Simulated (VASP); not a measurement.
# BiAs: what each functional gives, and what it costs, part 6 of 9

Wanted: bands and gap of BiAs from one functional after another. The cell is invented: it takes the structure of a Materials Project entry for AsP (space group 160 there), with some of its atoms replaced by other elements, volume scaled by an estimate. It may not be a known or stable phase. LASPH is on for some levels and off for others; the table marks which.

VASP 6.6.1, plane waves and PAW; the level of theory is named at each step.

Still holding for the runs below: Spin-orbit coupling is off here; with elements this heavy it splits and shifts levels by tenths of an eV or more.

So far, least gap on mesh and path (eV): step 4 (bands, level PBE, k 4×4×4) 0.0801; step 5 (bands, level LDA, k 4×4×4) 0.0302; step 7 (bands, level r2SCAN, k 4×4×4) 0.216; step 8 (bands, level TB-mBJ, k 4×4×4) 0.260; step 10 (bands, level HSE06, k 4×4×4) 0.252. The relaxed cell has a = 4.253, c = 11.048 Å (conventional setting).

**13. Bands with PBE0, k 4×4×4**

This step: PBE0; plane waves and PAW (Bi_d, As); invented cell (VASP 6.6.1).

PBE0 keeps a quarter of exact exchange at all ranges; it tends to overshoot small gaps.

File INCAR:

```
SYSTEM = BiAs
PREC = Accurate
ENCUT = 400
EDIFF = 1E-06
NELM = 100
ISMEAR = 0
SIGMA = 0.02
LREAL = .FALSE.
ALGO = Normal
LHFCALC = .TRUE.
AEXX = 0.25
GGA = PE
LASPH = .TRUE.
NBANDS = 16
PRECFOCK = Fast
HFRCUT = -1
LORBIT = 11
LWAVE = .FALSE.
LCHARG = .FALSE.
KPAR = 4
```

File POSCAR:

```
BiAs
1.0
    2.1264006924      1.2276782936      3.6825905750
   -2.1264006924      1.2276782936      3.6825905750
    0.0000000000     -2.4553565871      3.6825905750
Bi As
1 1
Direct
    0.2317986543      0.2317986543      0.2317986543
    0.7682013457      0.7682013457      0.7682013457
```

File KPOINTS:

```
Automatic mesh
0
Gamma
4 4 4
0 0 0
```

File KPOINTS_OPT:

```
Line mode
6
Line-mode
Reciprocal
  0.00000000   0.00000000   0.00000000 GAMMA
  0.50000000   0.00000000   0.00000000 L

  0.50000000   0.00000000   0.00000000 L
  0.50000000   0.24075861  -0.24075861 B1

  0.75924139   0.50000000   0.24075861 B
  0.50000000   0.50000000   0.50000000 Z

  0.50000000   0.50000000   0.50000000 Z
  0.00000000   0.00000000   0.00000000 GAMMA

  0.00000000   0.00000000   0.00000000 GAMMA
  0.37037930   0.00000000  -0.37037930 X

  0.62962070   0.37037930   0.00000000 Q
  0.50000000   0.50000000   0.00000000 F

  0.50000000   0.50000000   0.00000000 F
  0.62962070   0.62962070   0.24075861 P1

  0.62962070   0.62962070   0.24075861 P1
  0.50000000   0.50000000   0.50000000 Z

  0.50000000   0.00000000   0.00000000 L
  0.75924139   0.37037930   0.37037930 P
```

The projector-augmented-wave data sets are Bi_d and As (PBE family, release 64).

Run with:

```sh
$ mpirun -np 4 vasp_std
```

Numbers of over 12 decimals in the logs are rounded to 6 here.

Output:

```text
[banner, memory and clock lines left out]
running    4 mpi-ranks, on    1 nodes
[...]
LDA part: xc-table for (Slater+PW92), standard interpolation
 found WAVECAR, reading the header
 POSCAR, INCAR and KPOINTS ok, starting setup
[...]
HFRCUT set to (new)   9.587571
 reading WAVECAR
 the WAVECAR file was read successfully
 initial charge from wavefunction
 entering main loop
       N       E                     dE             d eps       ncg     rms          rms(c)
DAV:   1    -0.113510450176E+02   -0.11351E+02   -0.57789E-01   416   0.678E+00    0.165E+00
DAV:   2    -0.113633048276E+02   -0.12260E-01   -0.49964E-02   472   0.113E+00    0.113E+00
DAV:   3    -0.113640038292E+02   -0.69900E-03   -0.61662E-03   632   0.300E-01    0.645E-01
DAV:   4    -0.113640037060E+02    0.12316E-06   -0.16710E-03   600   0.121E-01    0.372E-01
[...]
DAV:   8    -0.113640780591E+02   -0.22544E-05   -0.27580E-05   560   0.173E-02    0.354E-02
DAV:   9    -0.113640795770E+02   -0.15179E-05   -0.84550E-06   464   0.869E-03    0.197E-02
DAV:  10    -0.113640804644E+02   -0.88737E-06   -0.26434E-06   280   0.583E-03
   1 F= -.11364080E+02 E0= -.11364080E+02  d E =-.236347E-19
 Start KPOINTS_OPT (optional k-point list driver)
k-point batch [1-13\54]
       N       E                     dE             ncg
DAV:   1    -0.437359987448E+03   -0.59201E+04      416
DAV:   2    -0.254344064086E+04   -0.21061E+04      448
DAV:   3    -0.270825449569E+04   -0.16481E+03      512
DAV:   4    -0.271307192306E+04   -0.48174E+01      544
DAV:   5    -0.271321412702E+04   -0.14220E+00      600
DAV:   6    -0.271322175532E+04   -0.76283E-02      648
DAV:   7    -0.271322184828E+04   -0.92960E-04      568
DAV:   8    -0.271322184904E+04   -0.76417E-06      432
[...]
k-point batch [53-54\54]
       N       E                     dE             ncg
DAV:   1     0.575703502663E+04   -0.13369E+04       64
DAV:   2     0.543057926361E+04   -0.32646E+03       72
DAV:   3     0.540680826058E+04   -0.23771E+02       72
DAV:   4     0.540616752487E+04   -0.64074E+00       80
DAV:   5     0.540614765917E+04   -0.19866E-01       80
DAV:   6     0.540614641416E+04   -0.12450E-02       96
DAV:   7     0.540614639899E+04   -0.15166E-04       80
DAV:   8     0.540614639885E+04   -0.14197E-06       64
```

Run time: 6.2 min. Hardware: 4 MPI ranks of Intel Xeon Platinum 8488C (Sapphire Rapids), shared host; peak memory 0.67 GiB.

OUTCAR, selected parts (step 13):

```text
 POSITION                                       TOTAL-FORCE (eV/Angst)
 -----------------------------------------------------------------------------------
      0.00000      0.00000      2.56086         0.000000     -0.000000     -0.470300
      0.00000      0.00000      8.48691         0.000000      0.000000      0.470300
 -----------------------------------------------------------------------------------
    total drift:                                0.000000      0.000005     -0.000686

  FREE ENERGIE OF THE ION-ELECTRON SYSTEM (eV)
  ---------------------------------------------------
  free  energy   TOTEN  =       -11.3640804644 eV

  energy  without entropy=      -11.3640804644  energy(sigma->0) =      -11.36408046

[... 2 parts as in an earlier step ...]

[... 1 further part left out ...]
[key lines of the parts left out:]
E-fermi :   5.0416
```

The k-mesh is coarse for unscreened exact exchange, which converges slowly with it.

Electronic bands along the path, in eV, zero at the valence-band top; v1 is the highest filled band, c1 the lowest empty one:

```csv
point,v4,v3,v2,v1,c1,c2,c3,c4
Γ,-7.35,-1.96,-1.86,-1.86,3.62,4.46,4.46,7.43
0.40 of the way,-8.59,-1.93,-1.90,-1.40,2.68,3.30,3.47,6.67
L,-11.76,-1.94,-1.85,-0.32,0.60,1.57,2.08,9.49
0.60 of the way,-11.71,-4.80,-3.60,-1.34,1.76,4.90,5.60,7.84
B1,-11.22,-5.26,-5.11,-0.76,1.94,6.16,6.21,8.23
jump to B,-11.22,-5.26,-5.11,-0.76,1.94,6.16,6.21,8.23
0.40 of the way,-10.78,-4.87,-3.96,-0.29,1.43,5.29,5.67,7.94
Z,-10.90,-1.29,-1.29,-0.86,1.62,1.62,1.72,8.87
0.60 of the way,-8.53,-1.71,-1.71,-1.36,2.84,3.29,3.29,6.85
Γ,-7.35,-1.96,-1.86,-1.86,3.62,4.46,4.46,7.43
0.40 of the way,-8.98,-3.05,-1.29,-1.01,1.91,2.41,4.65,6.36
X,-11.32,-5.58,-3.23,-3.16,4.16,4.60,6.26,7.11
jump to Q,-11.32,-5.58,-3.23,-3.16,4.16,4.60,6.26,7.11
0.40 of the way,-10.67,-5.81,-3.61,-3.56,3.96,5.68,6.31,7.71
F,-10.24,-5.88,-3.84,-3.83,3.24,6.61,7.25,8.12
0.60 of the way,-10.52,-5.82,-3.65,-3.46,3.58,5.82,6.69,7.77
P1,-10.85,-5.63,-3.33,-2.94,3.78,4.84,6.50,7.25
0.60 of the way,-10.83,-3.72,-2.02,-0.97,1.98,2.63,4.45,8.09
Z,-10.90,-1.29,-1.29,-0.86,1.62,1.62,1.72,8.87
jump to L,-11.76,-1.94,-1.85,-0.32,0.60,1.57,2.08,9.49
0.60 of the way,-11.40,-4.48,-2.73,-2.08,2.79,3.46,5.19,7.30
P,-10.85,-5.63,-3.33,-2.94,3.78,4.84,6.50,7.25
```

Of the projections kept (Bi, As), the largest for each band there; the rest of the weight can lie on other orbitals:

```csv
point,v4,v3,v2,v1,c1,c2,c3,c4
Γ,Bi 0.51,As 0.60,As 0.59,As 0.59,Bi 0.69,Bi 0.69,Bi 0.69,Bi 0.60
L,As 0.54,As 0.57,As 0.59,As 0.62,Bi 0.69,Bi 0.68,Bi 0.68,As 0.69
B1,As 0.56,Bi 0.54,Bi 0.53,As 0.60,Bi 0.69,As 0.67,As 0.63,Bi 0.70
B,As 0.56,Bi 0.54,Bi 0.53,As 0.60,Bi 0.69,As 0.67,As 0.63,Bi 0.70
Z,Bi 0.52,As 0.65,As 0.65,Bi 0.51,Bi 0.76,Bi 0.76,Bi 0.52,As 0.56
Γ,Bi 0.51,As 0.60,As 0.59,As 0.59,Bi 0.69,Bi 0.69,Bi 0.69,Bi 0.60
```

The electronic bands as a text plot (rows in eV, shown from -8.0 to 6.4 only; labels by their first letter):

```
    6.1 |            ++++                ++ ++++++  +
    5.5 |           +    ++                +    +       +     +
    4.9 |           +      +             ++   ++     +          +
    4.3 |++        +               ++++++     ++      ++ +     +
    3.7 |++++              +       ++++++       ++  +++++    ++++
    3.1 |  ++     ++        +     +    ++   ++    ++    + +  ++
    2.5 |  +++++                ++       ++              +  +
    1.9 |    ++++++++++++   ++++         +++             +++ +
    1.3 |       +++      +++                                +
    0.7 |      +++          +                             +
    0.1 |                  **                             *
   -0.5 |      ***     ****                                 *
   -1.1 |  ****   * ***      ******      ***             * *
   -1.7 |***********        *   *********  *            * *  *
   -2.3 |          *                   **   **        ***** ****
   -2.9 |         *        **            **   **     ***      ***
   -3.5 |           *                         **** ***   *   *  *
   -4.1 |          *     ***               *      **
   -4.7 |           *** ***                 **          *     *
   -5.3 |            ****                     **      **       *
   -5.9 |                                       ******          *
   -6.5 |
   -7.1 |*                           **
   -7.7 | *                        **  **
         Γ      L     B|B     Z      Γ        X|Q F  P    Z|L   P
```

The gap is 0.60 eV, indirect. Against PBE that is +0.52 eV; this run took 7.7 times the core time, on fewer points of the path.

**14. Bands with r2SCAN0, k 4×4×4**

This step: r2SCAN0; plane waves and PAW (Bi_d, As); invented cell (VASP 6.6.1).

r2SCAN0 replaces a quarter of the r2SCAN exchange by unscreened exact exchange.

Edit INCAR of step 13 so:

```diff
@@ -11,3 +11,3 @@
 AEXX = 0.25
-GGA = PE
+METAGGA = R2SCAN
 LASPH = .TRUE.
```

POSCAR is that of step 13.

KPOINTS is that of step 13.

KPOINTS_OPT is that of step 13.

Run with:

```sh
$ mpirun -np 4 vasp_std
```

Output:

```text
[banner, memory and clock lines left out]
running    4 mpi-ranks, on    1 nodes
[...]
[... a notice as in an earlier step ...]

 LDA part: xc-table for (None), standard interpolation
 found WAVECAR, reading the header
 POSCAR, INCAR and KPOINTS ok, starting setup
[...]
HFRCUT set to (new)   9.587571
 reading WAVECAR
 the WAVECAR file was read successfully
 initial charge from wavefunction
 entering main loop
       N       E                     dE             d eps       ncg     rms          rms(c)
DAV:   1    -0.603382079160E+02   -0.60338E+02   -0.69712E-01   424   0.891E+00    0.203E+00
DAV:   2    -0.603563959338E+02   -0.18188E-01   -0.74834E-02   560   0.115E+00    0.137E+00
DAV:   3    -0.603576134262E+02   -0.12175E-02   -0.10107E-02   672   0.402E-01    0.820E-01
DAV:   4    -0.603579122733E+02   -0.29885E-03   -0.31729E-03   568   0.197E-01    0.490E-01
DAV:   5    -0.603580919850E+02   -0.17971E-03   -0.10209E-03   576   0.132E-01    0.308E-01
[...]
DAV:   8    -0.603581231342E+02   -0.15626E-05   -0.25385E-05   584   0.223E-02    0.577E-02
DAV:   9    -0.603581236194E+02   -0.48515E-06   -0.61651E-06   552   0.125E-02
   1 F= -.60358124E+02 E0= -.60358124E+02  d E =-.215899E-22
 Start KPOINTS_OPT (optional k-point list driver)
k-point batch [1-13\54]
       N       E                     dE             ncg
DAV:   1    -0.492809729320E+03   -0.59755E+04      416
DAV:   2    -0.264556483242E+04   -0.21528E+04      448
DAV:   3    -0.281288681320E+04   -0.16732E+03      512
DAV:   4    -0.281778226025E+04   -0.48954E+01      544
DAV:   5    -0.281793539808E+04   -0.15314E+00      592
DAV:   6    -0.281794505574E+04   -0.96577E-02      664
DAV:   7    -0.281794517323E+04   -0.11749E-03      576
DAV:   8    -0.281794517422E+04   -0.98911E-06      424
[...]
k-point batch [53-54\54]
       N       E                     dE             ncg
DAV:   1     0.574826658130E+04   -0.13457E+04       64
DAV:   2     0.541479167945E+04   -0.33347E+03       72
DAV:   3     0.539057606426E+04   -0.24216E+02       72
DAV:   4     0.538991584868E+04   -0.66022E+00       80
DAV:   5     0.538989426388E+04   -0.21585E-01       80
DAV:   6     0.538989281716E+04   -0.14467E-02       96
DAV:   7     0.538989279919E+04   -0.17967E-04       80
DAV:   8     0.538989279902E+04   -0.16603E-06       64
```

It took 5.8 min on 4 MPI ranks; peak memory 0.68 GiB.

OUTCAR, selected parts (step 14):

```text
 POSITION                                       TOTAL-FORCE (eV/Angst)
 -----------------------------------------------------------------------------------
      0.00000      0.00000      2.56086         0.000000     -0.000000     -0.599915
      0.00000      0.00000      8.48691         0.000000      0.000000      0.599915
 -----------------------------------------------------------------------------------
    total drift:                               -0.000000      0.000020     -0.007949

  FREE ENERGIE OF THE ION-ELECTRON SYSTEM (eV)
  ---------------------------------------------------
  free  energy   TOTEN  =       -60.3581236194 eV

  energy  without entropy=      -60.3581236194  energy(sigma->0) =      -60.35812362

[... 2 parts as in an earlier step ...]

[... 1 further part left out ...]
[key lines of the parts left out:]
E-fermi :   4.9752
```

Electronic bands along the path, in eV, zero at the valence-band top; v1 is the highest filled band, c1 the lowest empty one:

```csv
point,v4,v3,v2,v1,c1,c2,c3,c4
Γ,-7.48,-2.06,-1.97,-1.97,3.68,4.54,4.54,7.74
0.40 of the way,-8.79,-2.04,-2.01,-1.45,2.77,3.39,3.54,6.98
L,-12.07,-2.05,-1.96,-0.33,0.70,1.67,2.14,9.91
0.60 of the way,-12.03,-4.92,-3.70,-1.43,1.87,5.05,5.73,8.16
B1,-11.52,-5.39,-5.24,-0.83,2.02,6.38,6.43,8.50
jump to B,-11.52,-5.39,-5.24,-0.83,2.02,6.38,6.43,8.50
0.40 of the way,-11.06,-4.99,-4.06,-0.34,1.49,5.43,5.82,8.26
Z,-11.18,-1.37,-1.37,-0.78,1.63,1.63,1.79,9.28
0.60 of the way,-8.72,-1.81,-1.81,-1.38,2.91,3.35,3.35,7.22
Γ,-7.48,-2.06,-1.97,-1.97,3.68,4.54,4.54,7.74
0.40 of the way,-9.19,-3.16,-1.40,-1.09,2.03,2.49,4.76,6.65
X,-11.62,-5.72,-3.34,-3.24,4.27,4.73,6.55,7.32
jump to Q,-11.62,-5.72,-3.34,-3.24,4.27,4.73,6.55,7.32
0.40 of the way,-10.95,-5.95,-3.74,-3.68,4.13,5.83,6.54,7.93
F,-10.50,-6.02,-3.98,-3.96,3.43,6.76,7.48,8.35
0.60 of the way,-10.79,-5.96,-3.79,-3.56,3.75,5.95,6.96,8.00
P1,-11.14,-5.77,-3.45,-3.00,3.90,4.94,6.81,7.46
0.60 of the way,-11.10,-3.81,-2.12,-0.98,2.07,2.66,4.55,8.44
Z,-11.18,-1.37,-1.37,-0.78,1.63,1.63,1.79,9.28
jump to L,-12.07,-2.05,-1.96,-0.33,0.70,1.67,2.14,9.91
0.60 of the way,-11.70,-4.60,-2.85,-2.12,2.88,3.53,5.34,7.63
P,-11.14,-5.77,-3.45,-3.00,3.90,4.94,6.81,7.46
```

Of the projections kept (Bi, As), the largest for each band there; the rest of the weight can lie on other orbitals:

```csv
point,v4,v3,v2,v1,c1,c2,c3,c4
Γ,Bi 0.51,As 0.60,As 0.59,As 0.59,Bi 0.68,Bi 0.69,Bi 0.69,Bi 0.60
L,As 0.53,As 0.58,As 0.60,As 0.60,Bi 0.69,Bi 0.67,Bi 0.68,As 0.68
B1,As 0.55,Bi 0.53,Bi 0.53,As 0.61,Bi 0.69,As 0.66,As 0.62,Bi 0.71
B,As 0.55,Bi 0.53,Bi 0.53,As 0.61,Bi 0.69,As 0.66,As 0.62,Bi 0.71
Z,Bi 0.51,As 0.65,As 0.65,Bi 0.50,Bi 0.76,Bi 0.76,Bi 0.52,As 0.55
Γ,Bi 0.51,As 0.60,As 0.59,As 0.59,Bi 0.68,Bi 0.69,Bi 0.69,Bi 0.60
```

The electronic bands as a text plot (rows in eV, shown from -8.0 to 6.7 only; labels by their first letter):

```
    6.3 |            ++++                ++ ++++++ +           +
    5.7 |           +    ++                     +   +   +
    5.1 |           +    ++                +         +        + +
    4.5 |++        +       +         ++++++   ++      ++ +     +
    3.9 |++                +       ++++++       ++  ++++     +  +
    3.3 | +++     ++        +     +++  ++   ++    ++    + +   ++
    2.7 |  ++++                 +++      ++              +  +++
    2.1 |    ++++++ +++++   ++++++       +++             +++++
    1.5 |       ++++     ++  ++            +               ++
    0.9 |      +++         ++                             +
    0.2 |                   *
   -0.4 |      ***      ****                              *
   -1.0 |    **   *  ***     *****       ***             * **
   -1.6 | ***      **       *********  *****            * ** *
   -2.2 |***********               ******   **           *  ***
   -2.8 |         *        **                        **** * * ***
   -3.4 |           *                    **   ***   ****     * **
   -4.0 |          *     ***               *    *****    *
   -4.6 |           *** *                               *     *
   -5.3 |            ******                 **        **       *
   -5.9 |                                     ********          *
   -6.5 |
   -7.1 |
   -7.7 |**                        ****
         Γ      L     B|B     Z      Γ        X|Q F  P    Z|L   P
```

The gap is 0.70 eV, indirect. Against PBE that is +0.62 eV; this run took 7.3 times the core time, on fewer points of the path.

(Part 6 of 9 ends here.)

[Lines on the potential files, build, host, timing and source positions are cut from VASP's logs without a mark.]

[Logs are printed without paths, hosts, clocks, repeated set-up lines and the standing remarks that a program may print on its own settings, such as how far it seeks lower states.]

[Hosts, paths, dates, database ids (printed as entryN), source tags and the programs' standing remarks are cut or masked in the printed files.]

[A measured line is paired with the nearest computed mode of its activity, which favours agreement.]

[In band tables of VASP the shares of atoms and orbitals are scaled to a sum of 1 inside the atoms' spheres.]
